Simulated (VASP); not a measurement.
Cu (relaxed from the bcc structure, space group Im-3m): computed properties

Calculation: PBEsol GGA, VASP's PBE PAW potentials (set 64) (plane waves; VASP 6.6.1).

For Cu, the space group is Im-3m (229) and the cell is a = b = c = 2.831 Å, α = β = γ = 90.00°. The volume per atom is 11.34 Å^3/atom. The band gap (over mesh and band path) comes out as none (metal, semimetal or under 0.01 eV). The density comes out as 9.30 g/cm³, the C11 is 124 GPa and the C12 is 189 GPa. The C44 is 64.0 GPa.

Space group Im-3m (No. 229); a = b = c = 2.8308 Å, α = β = γ = 90.00°

```tsv
atom	site	symmetry	x	y	z
Cu	2a	m-3m	0.0000	0.0000	0.0000
```
(The calculation used a cell of 1 atom; values per cell refer to that cell.)

Finite-difference elastic constants of metals are sensitive to mesh and smearing; shear constants can be off by tens of GPa.

The structure was generated: Cu was put into the bcc type (Im-3m), which is not its known phase (fcc). With C11 below C12, this bcc structure is mechanically unstable against tetragonal shear. It was relaxed first. Symmetry was kept, so distortions that lower it aren't found.
